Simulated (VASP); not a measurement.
All values below come from PBEsol GGA, VASP's PBE PAW potentials (set 64) (plane waves; VASP 6.6.1).

Input for VASP

File KPOINTS:
```
Automatic mesh
0
Gamma
6 6 6
0 0 0
```

**INCAR**
```
# general
SYSTEM    =  SiS2
PREC      =  Accurate
ENCUT     =  400
LREAL     =  .FALSE.
LASPH     =  .TRUE.

# electronic loop
EDIFF     =  1E-8
NELM      =  100
ALGO      =  Normal

# smearing
ISMEAR    =  0
SIGMA     =  0.01

# functional
GGA       =  PS

# output
LWAVE     =  .FALSE.
LCHARG    =  .FALSE.

# other
LEPSILON  =  .TRUE.
```

**POSCAR**
```
SiS2
1
   -2.7685789902     2.8689185670     4.8790696475
    2.7685789902    -2.8689185670     4.8790696475
    2.7685789902     2.8689185670    -4.8790696475
Si S
2 4
Direct
 -0.0000000000   0.7500000000   0.7500000000
 -0.0000000000   0.2500000000   0.2500000000
  0.6803029027   0.8829790908   0.7973238119
  0.0856552790   0.3829790908   0.7026761881
  0.9143447210   0.6170209092   0.2973238119
  0.3196970973   0.1170209092   0.2026761881
```

POTCAR, in this order: Si S (PBE.64 set). Program: vasp_std.

The run wrote:

File OUTCAR:
```
 ion  position               nearest neighbor table
   1  0.000  0.750  0.750-   5 2.14   3 2.14   6 2.14   4 2.14   2 2.77   2 2.77
   2  0.000  0.250  0.250-   4 2.14   3 2.14   6 2.14   5 2.14   1 2.77   1 2.77
   3  0.680  0.883  0.797-   1 2.14   2 2.14
   4  0.086  0.383  0.703-   2 2.14   1 2.14
   5  0.914  0.617  0.297-   1 2.14   2 2.14
   6  0.320  0.117  0.203-   1 2.14   2 2.14
  LATTYP: Found a body centered orthorhombic cell.
 ALAT       =     5.5371579804
 B/A-ratio  =     1.0362422662
 C/A-ratio  =     1.7623010450
 Subroutine PRICEL returns:
 Original cell was already a primitive cell.
 Subroutine GETGRP returns: Found  8 space group operations
The static configuration has the point symmetry C_2h.
 The point group associated with its full space group is D_2h.
The dynamic configuration has the point symmetry C_2h.
 Subroutine INISYM returns: Found  8 space group operations
 Subroutine IBZKPT returns following result:
 Found     46 irreducible k-points:

 Following reciprocal coordinates:
            Coordinates               Weight
  0.000000  0.000000  0.000000      1.000000
  0.166667  0.000000 -0.000000      4.000000
  0.333333  0.000000 -0.000000      4.000000
  0.500000  0.000000  0.000000      2.000000
  0.000000  0.166667  0.000000      4.000000
  0.166667  0.166667 -0.000000      8.000000
  0.333333  0.166667 -0.000000      8.000000
  0.500000  0.166667  0.000000      8.000000
 -0.333333  0.166667  0.000000      8.000000
 -0.166667  0.166667  0.000000      4.000000
  0.000000  0.333333  0.000000      4.000000
  0.166667  0.333333 -0.000000      8.000000
  0.333333  0.333333 -0.000000      8.000000
  0.500000  0.333333 -0.000000      8.000000
 -0.333333  0.333333  0.000000      4.000000
 -0.166667  0.333333  0.000000      8.000000
  0.000000  0.500000  0.000000      2.000000
  0.166667  0.500000  0.000000      8.000000
  0.333333  0.500000  0.000000      8.000000
  0.500000  0.500000 -0.000000      2.000000
  0.166667  0.166667  0.166667      8.000000
  0.333333  0.166667  0.166667      4.000000
 -0.166667  0.166667  0.166667      2.000000
  0.166667  0.333333  0.166667      4.000000
  0.333333  0.333333  0.166667      4.000000
 -0.333333  0.333333  0.166667      4.000000
 -0.166667  0.333333  0.166667      4.000000
  0.500000  0.500000  0.166667      4.000000
 -0.333333  0.500000  0.166667      8.000000
 -0.166667  0.500000  0.166667      4.000000
  0.333333 -0.333333  0.166667      4.000000
  0.500000 -0.333333  0.166667      8.000000
 -0.333333 -0.333333  0.166667      8.000000
 -0.166667 -0.333333  0.166667      4.000000
  0.166667 -0.166667  0.166667      2.000000
  0.333333 -0.166667  0.166667      4.000000
  0.500000 -0.166667  0.166667      4.000000
 -0.333333 -0.166667  0.166667      4.000000
 -0.166667 -0.166667  0.166667      2.000000
 -0.333333  0.333333  0.333333      2.000000
 Subroutine IBZKPT_HF returns following result:
   k-points           NKPTS =     46   k-points in BZ     NKDIM =     46   number of bands    NBANDS=     20
   number of dos      NEDOS =    301   number of ions     NIONS =      6
   total plane-waves  NPLWV =  74088
   dimension x,y,z NGX =    42 NGY =   42 NGZ =   42
   dimension x,y,z NGXF=    84 NGYF=   84 NGZF=   84
   ions per type =               2   4
   PREC   = accura    normal or accurate (medium, high low for compatibility)
   ISTART =      0    job   : 0-new  1-cont  2-samecut
   ICHARG =      2    charge: 1-file 2-atom 10-const
   ISPIN  =      1    spin polarized calculation?
   LNONCOLLINEAR =      F non collinear calculations
...
```

File OSZICAR:
```
...
RMM:   9    -0.196008502441E+01   -0.10494E-09   -0.54937E-07  1828   0.160E-04
RMM:  10    -0.196008502457E+01   -0.16158E-09    0.82510E-07  1519   0.126E-04
RMM:  11    -0.196008502341E+01    0.11636E-08   -0.60806E-07  1372   0.120E-04
RMM:  12    -0.196008502313E+01    0.27649E-09   -0.70546E-07  1345   0.120E-04
RMM:  13    -0.196008502351E+01   -0.37781E-09   -0.91380E-07  1346   0.120E-04
 Linear response to external field (no local field effect), progress :
  Direction:   2
       N       E                     dE             d eps       ncg     rms          rms(c)
RMM:   1    -0.141224514681E+01   -0.14122E+01   -0.48454E+00  3285   0.561E+00
RMM:   2    -0.147628062385E+01   -0.64035E-01   -0.51629E-02  3140   0.113E+00
RMM:   3    -0.147763706297E+01   -0.13564E-02   -0.25720E-03  3241   0.191E-01
RMM:   4    -0.147773753041E+01   -0.10047E-03   -0.16586E-04  3251   0.439E-02
RMM:   5    -0.147774433486E+01   -0.68044E-05   -0.17389E-05  3287   0.115E-02
RMM:   6    -0.147774498248E+01   -0.64762E-06   -0.13261E-06  3187   0.301E-03
RMM:   7    -0.147774503419E+01   -0.51713E-07   -0.25795E-07  2708   0.919E-04
RMM:   8    -0.147774503905E+01   -0.48543E-08   -0.14701E-07  2172   0.322E-04
RMM:   9    -0.147774504020E+01   -0.11573E-08   -0.11947E-07  1853   0.174E-04
RMM:  10    -0.147774503886E+01    0.13398E-08   -0.28777E-07  1628   0.134E-04
RMM:  11    -0.147774503938E+01   -0.52053E-09   -0.16954E-07  1478   0.127E-04
RMM:  12    -0.147774504002E+01   -0.63195E-09   -0.12690E-07  1454   0.127E-04
RMM:  13    -0.147774503983E+01    0.18113E-09    0.34431E-08  1439   0.127E-04
 Linear response to external field (no local field effect), progress :
  Direction:   3
       N       E                     dE             d eps       ncg     rms          rms(c)
RMM:   1    -0.143660223266E+01   -0.14366E+01   -0.49774E+00  3295   0.562E+00
RMM:   2    -0.150536577281E+01   -0.68764E-01   -0.52601E-02  3157   0.114E+00
RMM:   3    -0.150668761541E+01   -0.13218E-02   -0.26052E-03  3213   0.195E-01
RMM:   4    -0.150678749085E+01   -0.99875E-04   -0.17180E-04  3254   0.450E-02
RMM:   5    -0.150679424361E+01   -0.67528E-05   -0.16679E-05  3275   0.118E-02
RMM:   6    -0.150679490814E+01   -0.66454E-06   -0.13660E-06  3173   0.313E-03
RMM:   7    -0.150679496248E+01   -0.54342E-07   -0.21709E-07  2681   0.955E-04
RMM:   8    -0.150679496897E+01   -0.64908E-08   -0.11770E-07  2195   0.335E-04
RMM:   9    -0.150679496970E+01   -0.72983E-09   -0.68770E-08  1875   0.166E-04
 Linear response to external field, progress :
  Direction:   1
       N       E                     dE             d eps       ncg     rms          rms(c)
RMM:   1    -0.189448250885E+01   -0.18945E+01   -0.77978E+00  3226   0.611E+00
RMM:   2    -0.195921696317E+01   -0.64734E-01   -0.43426E-02  3188   0.117E+00    0.303E+00
RMM:   3    -0.175280295170E+01    0.20641E+00   -0.41951E-01  3106   0.261E+00    0.135E+00
RMM:   4    -0.179393739550E+01   -0.41134E-01   -0.19081E-01  3226   0.184E+00    0.457E-01
RMM:   5    -0.183558661862E+01   -0.41649E-01   -0.11095E-02  3185   0.596E-01    0.696E-02
RMM:   6    -0.184189586496E+01   -0.63092E-02   -0.77744E-04  3269   0.153E-01    0.311E-02
RMM:   7    -0.184493582269E+01   -0.30400E-02   -0.52894E-04  3286   0.103E-01    0.298E-02
RMM:   8    -0.184490362042E+01    0.32202E-04   -0.13551E-04  3175   0.526E-02    0.404E-03
RMM:   9    -0.184487368039E+01    0.29940E-04   -0.82811E-06  3294   0.161E-02    0.159E-03
RMM:  10    -0.184496292971E+01   -0.89249E-04   -0.85401E-07  3224   0.368E-03    0.411E-04
RMM:  11    -0.184494340741E+01    0.19522E-04   -0.21767E-07  3303   0.102E-03    0.387E-04
RMM:  12    -0.184495198742E+01   -0.85800E-05    0.13785E-07  3218   0.434E-04    0.174E-04
RMM:  13    -0.184495597172E+01   -0.39843E-05   -0.73559E-08  3556   0.438E-04    0.590E-05
RMM:  14    -0.184495538925E+01    0.58247E-06   -0.11846E-07  2541   0.169E-04    0.311E-05
RMM:  15    -0.184495505050E+01    0.33875E-06   -0.18405E-07  1823   0.121E-04    0.131E-05
RMM:  16    -0.184495470795E+01    0.34255E-06   -0.14242E-07  1949   0.126E-04    0.192E-06
 Linear response to external field, progress :
  Direction:   2
       N       E                     dE             d eps       ncg     rms          rms(c)
RMM:   1    -0.141224514681E+01   -0.14122E+01   -0.48454E+00  3285   0.561E+00
RMM:   2    -0.147628048331E+01   -0.64035E-01   -0.51627E-02  3140   0.113E+00    0.329E+00
RMM:   3    -0.104627471154E+01    0.43001E+00   -0.11696E+00  3203   0.349E+00    0.112E+00
RMM:   4    -0.105227628345E+01   -0.60016E-02   -0.36815E-01  3493   0.180E+00    0.646E-01
RMM:   5    -0.107792812617E+01   -0.25652E-01   -0.28498E-02  3117   0.806E-01    0.232E-01
RMM:   6    -0.108914245203E+01   -0.11214E-01   -0.78311E-03  3335   0.299E-01    0.115E-01
RMM:   7    -0.109474026354E+01   -0.55978E-02   -0.56349E-04  3217   0.108E-01    0.465E-02
RMM:   8    -0.109690053990E+01   -0.21603E-02   -0.27634E-04  3190   0.642E-02    0.236E-02
RMM:   9    -0.109747643168E+01   -0.57589E-03   -0.34889E-05  3110   0.239E-02    0.373E-03
RMM:  10    -0.109761244533E+01   -0.13601E-03   -0.76934E-06  3273   0.801E-03    0.220E-03
RMM:  11    -0.109761440321E+01   -0.19579E-05   -0.57197E-06  3263   0.226E-03    0.458E-04
RMM:  12    -0.109761275335E+01    0.16499E-05   -0.92289E-06  3298   0.769E-04    0.326E-04
RMM:  13    -0.109761180454E+01    0.94881E-06   -0.33925E-06  3364   0.400E-04    0.552E-05
RMM:  14    -0.109761355853E+01   -0.17540E-05   -0.13701E-06  2681   0.171E-04    0.433E-05
RMM:  15    -0.109761296604E+01    0.59249E-06   -0.33152E-07  1869   0.116E-04    0.140E-05
RMM:  16    -0.109761248600E+01    0.48005E-06    0.27949E-08  1491   0.105E-04    0.322E-06
 Linear response to external field, progress :
  Direction:   3
       N       E                     dE             d eps       ncg     rms          rms(c)
RMM:   1    -0.143660223266E+01   -0.14366E+01   -0.49774E+00  3295   0.562E+00
RMM:   2    -0.150536551761E+01   -0.68763E-01   -0.52599E-02  3157   0.114E+00    0.324E+00
RMM:   3    -0.113453450302E+01    0.37083E+00   -0.10289E+00  3148   0.335E+00    0.118E+00
RMM:   4    -0.114794392717E+01   -0.13409E-01   -0.29777E-01  3465   0.171E+00    0.633E-01
RMM:   5    -0.117906634509E+01   -0.31122E-01   -0.21292E-02  3121   0.715E-01    0.218E-01
RMM:   6    -0.119045193594E+01   -0.11386E-01   -0.51605E-03  3252   0.267E-01    0.106E-01
RMM:   7    -0.119678242310E+01   -0.63305E-02   -0.43939E-04  3195   0.104E-01    0.359E-02
RMM:   8    -0.119808379508E+01   -0.13014E-02   -0.22046E-04  3205   0.538E-02    0.225E-02
RMM:   9    -0.119863753584E+01   -0.55374E-03   -0.31265E-05  3078   0.239E-02    0.217E-03
RMM:  10    -0.119873682832E+01   -0.99292E-04   -0.80332E-06  3275   0.714E-03    0.241E-03
RMM:  11    -0.119873883164E+01   -0.20033E-05   -0.98755E-06  3249   0.193E-03    0.526E-04
RMM:  12    -0.119872938802E+01    0.94436E-05   -0.12886E-05  3232   0.652E-04    0.349E-04
RMM:  13    -0.119872838970E+01    0.99831E-06   -0.31113E-06  3291   0.395E-04    0.785E-05
RMM:  14    -0.119873017902E+01   -0.17893E-05   -0.70845E-06  2740   0.158E-04    0.513E-05
RMM:  15    -0.119872897344E+01    0.12056E-05   -0.20829E-06  1668   0.965E-05    0.138E-05
RMM:  16    -0.119872866585E+01    0.30759E-06   -0.23347E-06  1497   0.936E-05    0.237E-06
```

### OUTCAR
```
------------------------ aborting loop because EDIFF is reached ----------------------------------------

 HEAD OF MICROSCOPIC STATIC DIELECTRIC TENSOR (INDEPENDENT PARTICLE, excluding Hartree and local field effects)
 ------------------------------------------------------
           5.576145     0.000000     0.000000
           0.000000     4.450030     0.000000
           0.000000     0.000000     4.517852
 ------------------------------------------------------

 MACROSCOPIC STATIC DIELECTRIC TENSOR (including local field effects in DFT)
 ------------------------------------------------------
           4.961787     0.000000     0.000000
           0.000000     3.309456     0.000000
           0.000000     0.000000     3.530467
 ------------------------------------------------------

 PIEZOELECTRIC TENSOR (including local field effects)  for field in x, y, z        (e  Angst)
          XX          YY          ZZ          XY          YZ          ZX
  --------------------------------------------------------------------------------
  x     0.00000     0.00000     0.00000     0.00000     0.00000     0.00000
  y     0.00000     0.00000     0.00000     0.00000     0.00000     0.00000
  z     0.00000     0.00000     0.00000     0.00000     0.00000     0.00000

 PIEZOELECTRIC TENSOR (including local field effects)  for field in x, y, z        (C/m^2)
          XX          YY          ZZ          XY          YZ          ZX
  --------------------------------------------------------------------------------
  x     0.00000     0.00000     0.00000     0.00000     0.00000     0.00000
  y     0.00000     0.00000     0.00000     0.00000     0.00000     0.00000
  z     0.00000     0.00000     0.00000     0.00000     0.00000     0.00000

 BORN EFFECTIVE CHARGES (including local field effects) (in |e|, cummulative output)
 ---------------------------------------------------------------------------------
 ion    1
    1     4.25633     0.00000     0.00000
    2     0.00000     1.31396     0.00000
    3     0.00000     0.00000     1.40210
 ion    2
    1     4.25633     0.00000     0.00000
    2     0.00000     1.31396     0.00000
    3     0.00000     0.00000     1.40210
 ion    3
    1    -2.12816     0.00000     0.00000
    2     0.00000    -0.65698    -0.31629
    3     0.00000    -0.38827    -0.70105
 ion    4
    1    -2.12816     0.00000     0.00000
    2     0.00000    -0.65698     0.31629
    3     0.00000     0.38827    -0.70105
 ion    5
    1    -2.12816     0.00000     0.00000
    2     0.00000    -0.65698     0.31629
    3     0.00000     0.38827    -0.70105
 ion    6
    1    -2.12816     0.00000     0.00000
    2     0.00000    -0.65698    -0.31629
    3     0.00000    -0.38827    -0.70105
```
(Selected blocks of OUTCAR.)

Tensors are in the Cartesian frame of the cell as typed. Without a dispersion term in the relaxation, distances and binding between the weakly bound layers, chains or molecules are unreliable, and so is what depends on them.

The compound is SiS2 in the sg72 structure. It was relaxed first.
